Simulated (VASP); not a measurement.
OSZICAR of a VASP run on CaF2 (fluorite):

File OSZICAR:
```
       N       E                     dE             d eps       ncg     rms          rms(c)
DAV:   1     0.223425698591E+03    0.22343E+03   -0.13940E+04   640   0.151E+03
DAV:   2    -0.928902478153E+01   -0.23271E+03   -0.22580E+03   816   0.391E+02
DAV:   3    -0.183372567717E+02   -0.90482E+01   -0.90407E+01   744   0.879E+01
DAV:   4    -0.186497416181E+02   -0.31248E+00   -0.31240E+00  1080   0.122E+01
DAV:   5    -0.186516146570E+02   -0.18730E-02   -0.18730E-02   744   0.106E+00    0.803E+00
DAV:   6    -0.173118021709E+02    0.13398E+01   -0.73920E+00   680   0.190E+01    0.313E+00
DAV:   7    -0.173164527909E+02   -0.46506E-02   -0.18705E-01   856   0.393E+00    0.168E+00
DAV:   8    -0.173353804632E+02   -0.18928E-01   -0.36050E-02   824   0.231E+00    0.187E-01
DAV:   9    -0.173398098869E+02   -0.44294E-02   -0.82885E-03   840   0.710E-01    0.140E-01
DAV:  10    -0.173406411874E+02   -0.83130E-03   -0.14368E-03   736   0.295E-01    0.295E-02
DAV:  11    -0.173406546334E+02   -0.13446E-04   -0.93154E-05   912   0.845E-02    0.154E-02
DAV:  12    -0.173406612092E+02   -0.65758E-05   -0.21416E-05   768   0.459E-02    0.325E-03
DAV:  13    -0.173406615898E+02   -0.38054E-06   -0.44721E-06   968   0.169E-02    0.396E-03
DAV:  14    -0.173406611069E+02    0.48287E-06   -0.10145E-06   800   0.100E-02    0.572E-04
DAV:  15    -0.173406611059E+02    0.10300E-08   -0.45354E-08   568   0.222E-03
   1 F= -.17340661E+02 E0= -.17340661E+02  d E =-.191170E-14
```

Question: Which electronic solver shows in the log?

Answer: It is blocked Davidson (ALGO = Normal, or the opening steps of other solvers). The INCAR had ALGO = Normal.

Question: Can the final energy be trusted as converged?

Answer: The calculation finished and met its thresholds. It stopped with EDIFF = 1E-7, NELM = 100 (PBE GGA, plane waves, VASP's PBE PAW potentials (set 64)).

The compound is CaF2 in the fluorite structure. It was relaxed first.
